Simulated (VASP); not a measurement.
Here is the system:

```yaml
crystal:
  lattice:
    - [1.26269, -2.18705, 0.00000]
    - [1.26269, 2.18705, 0.00000]
    - [0.00000, 0.00000, 4.17824]
  atoms:
    - { symbol: B, position: [0.66667, 0.33333, 0.50030] }
    - { symbol: B, position: [0.33333, 0.66667, 0.00030] }
    - { symbol: N, position: [0.66667, 0.33333, 0.87470] }
    - { symbol: N, position: [0.33333, 0.66667, 0.37470] }
```

All values below come from LDA (Ceperley-Alder, Perdew-Zunger), VASP's LDA PAW potentials (set 64) (plane waves; VASP). Run with 600 eV cut-off, 18×18×8 Γ-centred mesh, Gaussian smearing of 0.050 eV, potentials B N.

Each row applies one change to this cell, which was relaxed at other settings and keeps the small stress of the first row; at a fixed cut-off the stress holds a Pulay part, so it need not integrate to ΔE exactly. Stress is in GPa, positive when the cell is compressed; gaps are those on the k-mesh, and 0.00 means metallic.

```csv
change,ΔE (meV/atom),σxx,σyy,σzz,"largest shear component, with its sign (GPa)",gap (eV)
none,0.0,-0.31,-0.31,-0.22,0.00,4.91
atom 4 (N) moved by 0.020 Å along x,1.3,-0.19,-0.26,-0.19,0.74,4.85
atom 4 (N) moved by -0.020 Å along x,1.3,-0.19,-0.26,-0.19,-0.74,4.85
atom 4 (N) moved by 0.040 Å along x,5.3,0.17,-0.11,-0.11,1.49,4.78
atom 4 (N) moved by -0.040 Å along x,5.3,0.17,-0.11,-0.11,-1.49,4.78
atom 4 (N) moved by 0.070 Å along x,16.3,1.16,0.31,0.10,2.63,4.66
atom 4 (N) moved by -0.070 Å along x,16.3,1.16,0.31,0.10,-2.63,4.66
atom 4 (N) moved by 0.100 Å along x,33.3,2.68,0.95,0.45,3.82,4.53
atom 4 (N) moved by -0.100 Å along x,33.3,2.68,0.95,0.45,-3.82,4.53
atom 4 (N) moved by 0.140 Å along x,65.2,5.50,2.19,1.13,5.50,4.36
atom 4 (N) moved by -0.140 Å along x,65.2,5.50,2.19,1.13,-5.50,4.36
atom 4 (N) moved by 0.180 Å along x,107.9,9.21,3.88,2.10,7.35,4.18
atom 4 (N) moved by -0.180 Å along x,107.9,9.21,3.88,2.10,-7.35,4.18
```

Failed runs are left out, and for metals the shear rows, which the mesh's noise covers.

The compound is BN in the wurtzite structure, a metastable high-pressure form.
